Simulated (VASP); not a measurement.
# AlIr in VASP: work function with PBEsol

Aim: the work function of AlIr with PBEsol.

All numbers are computed with VASP 6.6.1; they aren't measurements. Logs are shortened: lines on timing, memory, paths and dates and some standing lists are left out, and cuts for length are marked.

**1. The slab as given**

The cell holds a slab with vacuum, 8 atoms: a = 2.970 Å, b = 4.200 Å, c = 20.300 Å, α = 90.00°, β = 90.00°, γ = 90.00°.

The cell was built by a generator and needn't be a form met in nature.

**2. Work function, PBEsol**

INCAR reads:

```
SYSTEM = AlIr
PREC     = Accurate       ! precision mode
ENCUT    = 520            ! plane-wave cutoff, eV
EDIFF    = 1E-6           ! SCF threshold, eV
ISMEAR   = 1              ! smearing method
SIGMA    = 0.1            ! smearing width, eV
LREAL    = .FALSE.        ! projectors in reciprocal space
LASPH    = .TRUE.         ! aspherical terms in the spheres
NELM     = 100            ! most SCF steps
ALGO     = Normal         ! electronic algorithm
ISIF     = 2              ! what is computed and relaxed
LWAVE    = .FALSE.        ! write WAVECAR
LCHARG   = .TRUE.         ! write CHGCAR
LDIPOL   = .TRUE.       
IDIPOL   = 3            
DIPOL    = 0.5 0.5 0.500
GGA      = PS             ! functional
LVHAR    = .TRUE.       
LVACPOTAV= .TRUE.       
KPAR     = 2
```

KPOINTS reads:

```
Automatic mesh
0
G
  13 9 1
  0 0 0
```

POSCAR reads:

```
AlIr                                    
1.0
    2.9700000000      0.0000000000      0.0000000000
    0.0000000000      4.2002143000      0.0000000000
    0.0000000000      0.0000000000     20.3003000000
  Ir              Al            
     4     4
Direct
     0.0000000000000000    0.0000000000000000    0.3478537502718186
     0.0000000000000000    0.5000000000000000    0.4495559514232343
     0.0000000000000000    0.0000000000000000    0.5504440485767657
     0.0000000000000000    0.5000000000000000    0.6521462497281814
     0.5000000000000000    0.5000000000000000    0.3372539803259453
     0.5000000000000000    0.0000000000000000    0.4469376399749251
     0.5000000000000000    0.5000000000000000    0.5530623600250751
     0.5000000000000000    0.0000000000000000    0.6627460196740544
```

Potentials or basis: VASP PAW PBE potentials, release 64 (Ir, Al).

Started as:

```
cat potpaw_PBE.64/Ir/POTCAR potpaw_PBE.64/Al/POTCAR > POTCAR
mpirun -np 2 vasp_std > vasp.out
```

OUTCAR:

```text
SYSTEM = AlIr
   PREC = Accurate
   ENCUT = 520
   EDIFF = 1E-6
   ISMEAR = 1
   LREAL = .FALSE.
   LASPH = .TRUE.
   NELM = 100
   ISIF = 2
   GGA = PS

 ion  position               nearest neighbor table
   1  0.000  0.000  0.348-   6 2.50   6 2.50   5 2.58   5 2.58   5 2.58   5 2.58   2 2.94   2 2.94

   2  0.000  0.500  0.450-   6 2.57   6 2.57   6 2.57   6 2.57   7 2.57   7 2.57   5 2.72   5 2.72
                             3 2.93   3 2.93   1 2.94   1 2.94
   3  0.000  0.000  0.550-   7 2.57   7 2.57   7 2.57   7 2.57   6 2.57   6 2.57   8 2.72   8 2.72
                             2 2.93   2 2.93   4 2.94   4 2.94
   4  0.000  0.500  0.652-   7 2.50   7 2.50   8 2.58   8 2.58   8 2.58   8 2.58   3 2.94   3 2.94

   5  0.500  0.500  0.337-   1 2.58   1 2.58   1 2.58   1 2.58   2 2.72   2 2.72   6 3.06   6 3.06

   6  0.500  0.000  0.447-   1 2.50   1 2.50   2 2.57   2 2.57   2 2.57   2 2.57   3 2.57   3 2.57
                             7 3.01   7 3.01   5 3.06   5 3.06
   7  0.500  0.500  0.553-   4 2.50   4 2.50   3 2.57   3 2.57   3 2.57   3 2.57   2 2.57   2 2.57
                             6 3.01   6 3.01   8 3.06   8 3.06
   8  0.500  0.000  0.663-   4 2.58   4 2.58   4 2.58   4 2.58   3 2.72   3 2.72   7 3.06   7 3.06

  LATTYP: Found a simple orthorhombic cell.
 ALAT       =     2.9700000000
 B/A-ratio  =     1.4142135690
 C/A-ratio  =     6.8351178451

  Lattice vectors:

 A1 = (   2.9700000000,   0.0000000000,   0.0000000000)
 A2 = (   0.0000000000,   4.2002143000,   0.0000000000)
 A3 = (   0.0000000000,   0.0000000000,  20.3003000000)

Analysis of symmetry for initial positions (statically):
=====================================================================
 Subroutine PRICEL returns:
 Original cell was already a primitive cell.

 Routine SETGRP: Setting up the symmetry group for a
 simple orthorhombic supercell.

 Subroutine GETGRP returns: Found  8 space group operations
 (whereof  4 operations were pure point group operations)
 out of a pool of  8 trial point group operations.

The static configuration has the point symmetry C_2v.
 The point group associated with its full space group is D_2h.

Analysis of symmetry for dynamics (positions and initial velocities):
=====================================================================
 Subroutine PRICEL returns:
 Original cell was already a primitive cell.

 Routine SETGRP: Setting up the symmetry group for a
 simple orthorhombic supercell.

 Subroutine GETGRP returns: Found  8 space group operations
 (whereof  4 operations were pure point group operations)
 out of a pool of  8 trial point group operations.

The dynamic configuration has the point symmetry C_2v.
 The point group associated with its full space group is D_2h.

 Subroutine INISYM returns: Found  8 space group operations
 (whereof  4 operations are pure point group operations),
 and found     1 'primitive' translations

----------------------------------------------------------------------------------------

                                     Primitive cell

  volume of cell :     253.2389

  direct lattice vectors                    reciprocal lattice vectors
     2.970000000  0.000000000  0.000000000     0.336700337  0.000000000  0.000000000
     0.000000000  4.200214300  0.000000000     0.000000000  0.238083090  0.000000000
     0.000000000  0.000000000 20.300300000     0.000000000  0.000000000  0.049260356

  length of vectors
     2.970000000  4.200214300 20.300300000     0.336700337  0.238083090  0.049260356

  position of ions in fractional coordinates (direct lattice)
     0.000000000  0.000000000  0.347853750
     0.000000000  0.500000000  0.449555951
     0.000000000  0.000000000  0.550444049
     0.000000000  0.500000000  0.652146250
     0.500000000  0.500000000  0.337253980
     0.500000000  0.000000000  0.446937640
     0.500000000  0.500000000  0.553062360
     0.500000000  0.000000000  0.662746020

  ion indices of the primitive-cell ions
   primitive index   ion index
                 1           1
                 2           2
                 3           3
                 4           4
                 5           5
                 6           6
                 7           7
                 8           8

----------------------------------------------------------------------------------------

 KPOINTS: Automatic mesh

Automatic generation of k-mesh.
 Grid dimensions read from file:
 generate k-points for:   13    9    1

 Generating k-lattice:

  Cartesian coordinates                     Fractional coordinates (reciprocal lattice)
     0.025900026  0.000000000  0.000000000     0.076923077  0.000000000  0.000000000
     0.000000000  0.026453677  0.000000000     0.000000000  0.111111111  0.000000000
     0.000000000  0.000000000  0.049260356     0.000000000  0.000000000  1.000000000

  Length of vectors
     0.025900026  0.026453677  0.049260356

  Shift w.r.t. Gamma in fractional coordinates (k-lattice)
     0.000000000  0.000000000  0.000000000

 Subroutine IBZKPT returns following result:
 ===========================================

 Found     35 irreducible k-points:

 Following reciprocal coordinates:
            Coordinates               Weight
  0.000000  0.000000  0.000000      1.000000
  0.076923  0.000000  0.000000      2.000000
  0.153846  0.000000  0.000000      2.000000
  0.230769  0.000000  0.000000      2.000000
  0.307692  0.000000  0.000000      2.000000
  0.384615  0.000000  0.000000      2.000000
[... 16 lines left out ...]
  0.076923  0.333333  0.000000      4.000000
  0.153846  0.333333  0.000000      4.000000
 [... further k-points ...]
   k-points           NKPTS =     35   k-points in BZ     NKDIM =     35   number of bands    NBANDS=     29
   number of dos      NEDOS =    301   number of ions     NIONS =      8
   total plane-waves  NPLWV = 122880
   dimension x,y,z NGX =    24 NGY =   32 NGZ =  160
   dimension x,y,z NGXF=    48 NGYF=   64 NGZF=  320
   ions per type =               4   4
   NGX,Y,Z   is equivalent  to a cutoff of  13.43, 12.67, 13.10 a.u.
   NGXF,Y,Z  is equivalent  to a cutoff of  26.87, 25.33, 26.21 a.u.
 SYSTEM =  AlIr
   PREC   = accura    normal or accurate (medium, high low for compatibility)
   ISTART =      0    job   : 0-new  1-cont  2-samecut
   ICHARG =      2    charge: 1-file 2-atom 10-const
   ISPIN  =      1    spin polarized calculation?
   LNONCOLLINEAR =      F non collinear calculations
   LSORBIT =      F    spin-orbit coupling
   LASPH  =      T    aspherical Exc in radial PAW
   ENCUT  =  520.0 eV  38.22 Ry    6.18 a.u.   5.52  7.81 37.75*2*pi/ulx,y,z
   NELM   =    100;   NELMIN=  2; NELMDL= -5     # of ELM steps
   EDIFF  = 0.1E-05   stopping-criterion for ELM
   LREAL  =      F    real-space projection
   EDIFFG = 0.1E-04   stopping-criterion for IOM
   NSW    =      0    number of steps for IOM
   IBRION =     -1    ionic relax: 0-MD 1-quasi-New 2-CG
   NFREE  =      0    steps in history (QN), initial steepest desc. (CG)
   ISIF   =      2    stress and relaxation
   ISYM   =      2    0-nonsym 1-usesym 2-fastsym
   POTIM  = 0.5000    time-step for ionic-motion
   TEBEG  =    0.0;   TEEND  =   0.0 temperature during run
   PSTRESS=    0.0 pullay stress
   NELECT =      48.0000    total number of electrons
   NUPDOWN=      -1.0000    fix difference up-down
   EMIN   =  10.00;   EMAX   =-10.00  energy-range for DOS
   EFERMI =   0.00;   METHOD = LEGACY
   ISMEAR =     1;   SIGMA  =   0.10  broadening in eV -4-tet -1-fermi 0-gaus
   EFERMI_NEDOS =   21; number of points for ismear=-14 and -15
   IALGO  =     38    algorithm
   IMIX   =      4    mixing-type and parameters
     AMIX     =   0.40;   BMIX     =  1.00
     AMIX_MAG =   1.60;   BMIX_MAG =  1.00
  volume/ion in A,a.u.               =      31.65       213.62
  Fermi-wavevector in a.u.,A,eV,Ry     =   0.940398  1.777095 12.032296  0.884349
  Thomas-Fermi vector in A             =   2.067806
   LORBIT       =      0    0 simple, 1 ext, 2 COOP (PROOUT), +10 PAW based schemes
   GGA     = PS    functional components
   LHFCALC =     F    Hartree Fock is set to
   AEXX    =    0.0000 exact exchange contribution
   IVDW    =     0    specifies the selected vdW correction
   LEPSILON=     F    determine dielectric tensor
   LRPA    =     F    only Hartree local field effects (RPA)
 non-spin polarized calculation
 Methfessel and Paxton  Order N= 1 SIGMA  =   0.10
  energy-cutoff  :      520.00
  volume of cell :      253.24
 maximum number of plane-waves:      6883
 NGX is ok and might be reduce to    24
   NGX = 11   NGY = 15   NGZ = 75

 number of electron      48.0000000 magnetization

 dipolmoment           0.000000      0.000000     -0.000000 electrons x Angstroem

 Free energy of the ion-electron system (eV)
  ---------------------------------------------------
  ext. energy  EPLUGINS =         0.00000000
  ---------------------------------------------------
  free energy    TOTEN  =       -59.84845020 eV

  energy without entropy =      -59.84977102  energy(sigma->0) =      -59.84889047

 E-fermi :   1.2176     XC(G=0):  -6.3585

 val. band max:        1.2065728825   @ k =   0.2308   0.0000   0.0000
 cond. band min:       1.2373855719   @ k =   0.1538   0.0000   0.0000
 fundamental gap:      0.0308126894
 Fermi energy:         1.2175528414

 k-point     1 :       0.0000    0.0000    0.0000
  band No.  band energies     occupation
      1      -9.6951      2.00000
      2      -8.1662      2.00000
      3      -6.4459      2.00000
      4      -5.8449      2.00000
      5      -3.7925      2.00000
      6      -3.7576      2.00000
[... 21 lines left out ...]
     28       4.7465      0.00000
     29       5.0759      0.00000
[... 705 lines left out ...]
 k-point    24 :       0.1538    0.3333    0.0000
  band No.  band energies     occupation
      1      -8.1696      2.00000
      2      -6.7824      2.00000
      3      -5.7708      2.00000
      4      -5.1971      2.00000
      5      -4.5723      2.00000
      6      -3.9953      2.00000
[... 21 lines left out ...]
     28       3.7709      0.00000
     29       4.2746      0.00000

 [... further k-points ...]

------------------------ aborting loop because EDIFF is reached ----------------------------------------

  FORCE on cell =-STRESS in cart. coord.  units (eV):
  Direction    XX          YY          ZZ          XY          YZ          ZX
  --------------------------------------------------------------------------------------
  -------------------------------------------------------------------------------------
  Total       -6.7043986     -3.1672522      0.0063961      0.0000000      0.0000000      0.0000000
  in kB      -42.4170104    -20.0383923      0.0404666      0.0000000      0.0000000      0.0000000
  external PRESSURE =     -20.8049787 kB  Pullay stress =       0.0000000 kB

 VOLUME and BASIS-vectors are now :
 -----------------------------------------------------------------------------
  energy-cutoff  :      520.00
  volume of cell :      253.24
      direct lattice vectors                 reciprocal lattice vectors
     2.970000000  0.000000000  0.000000000     0.336700337  0.000000000  0.000000000
     0.000000000  4.200214300  0.000000000     0.000000000  0.238083090  0.000000000
     0.000000000  0.000000000 20.300300000     0.000000000  0.000000000  0.049260356

 POSITION                                       TOTAL-FORCE (eV/Angst)
 -----------------------------------------------------------------------------------
      0.00000      0.00000      7.06154         0.000000      0.000000     -0.001774
      0.00000      2.10011      9.12612         0.000000      0.000000      0.002468
      0.00000      0.00000     11.17418         0.000000      0.000000     -0.002468
      0.00000      2.10011     13.23876         0.000000      0.000000      0.001774
      1.48500      2.10011      6.84636         0.000000      0.000000     -0.002691
      1.48500      0.00000      9.07297         0.000000      0.000000     -0.005755
      1.48500      2.10011     11.22733         0.000000      0.000000      0.005755
      1.48500      0.00000     13.45394         0.000000      0.000000      0.002691
 -----------------------------------------------------------------------------------
    total drift:                               -0.000000      0.000000      0.000000

  FREE ENERGIE OF THE ION-ELECTRON SYSTEM (eV)
  ---------------------------------------------------
  free  energy   TOTEN  =       -59.8484502005 eV

  energy  without entropy=      -59.8497710198  energy(sigma->0) =      -59.84889047

 vacuum level on the upper side and lower side of the slab         6.379         6.379
```

Wall time 92 s (2 MPI ranks of AMD EPYC 9R45 (Zen 5), shared host); peak memory 0.46 GiB.

What came out:

| Property | Result |
| --- | --- |
| Free energy | -59.8485 eV |
| Largest force | 0.006 eV/Å |
| Band gap on the k mesh | none (metal or under the smearing width) |
| Work function of the upper face | 5.16 eV |
| Work function of the lower face | 5.16 eV |

Forces in eV/Å, atoms in the order of the input:
```
Ir   0.000  0.000 -0.002
Ir   0.000  0.000  0.002
Ir   0.000  0.000 -0.002
Ir   0.000  0.000  0.002
Al   0.000  0.000 -0.003
Al   0.000  0.000 -0.006
Al   0.000  0.000  0.006
Al   0.000  0.000  0.003
```

Caveat: the PAW data sets were made with another functional, which shifts forces and pressure a little. The run has no spin-orbit coupling, so splittings on Ir are missing.
